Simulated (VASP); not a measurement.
GeSe (space group Fm-3m): computed properties

Method: PBEsol GGA, VASP's PBE PAW potentials (set 64) (plane waves; VASP).

For GeSe, the space group comes out as Fm-3m (225). The cell is a = 5.557 Å, b = 5.557 Å, c = 5.557 Å, α = 90.00°, β = 90.00°, γ = 90.00°, the volume per atom is 21.45 Å³/atom and the band gap (over mesh and band path) is 0.10 eV. The smallest direct gap (over mesh and band path) is 0.13 eV. Both leave out spin-orbit coupling and are read only at sampled k-points, so they are upper bounds: the bands may cross between the points near L, which would leave no gap at all without that coupling. The Hill bulk modulus is 66.3 GPa. The Hill shear modulus is 50.4 GPa. The Poisson's ratio is 0.197. The band-edge character without spin-orbit coupling comes out as indirect, L to L-W at 0.07 and the band gap with spin-orbit coupling is 0.29 eV. The density is 5.87 g/cm³. The optical Γ-point spectrum, without LO–TO splitting, is 71i (×3) cm⁻¹. The C11 is 192 GPa and the C12 is 3.6 GPa. The C44 is 32.3 GPa.

```yaml
crystal:
  lattice:
    - [0.00000, 2.77850, 2.77850]
    - [2.77850, 0.00000, 2.77850]
    - [2.77850, 2.77850, 0.00000]
  atoms:
    - { symbol: Ge, position: [0.00000, 0.00000, 0.00000] }
    - { symbol: Se, position: [0.50000, 0.50000, 0.50000] }
```

The structure comes from a computed database's GeSe entry (Fm-3m); how it stands against other phases isn't given here. It was relaxed first. Symmetry was kept, and the imaginary optical modes show that this cubic structure is unstable to a distortion that lowers it, so the properties are those of the undistorted cell.
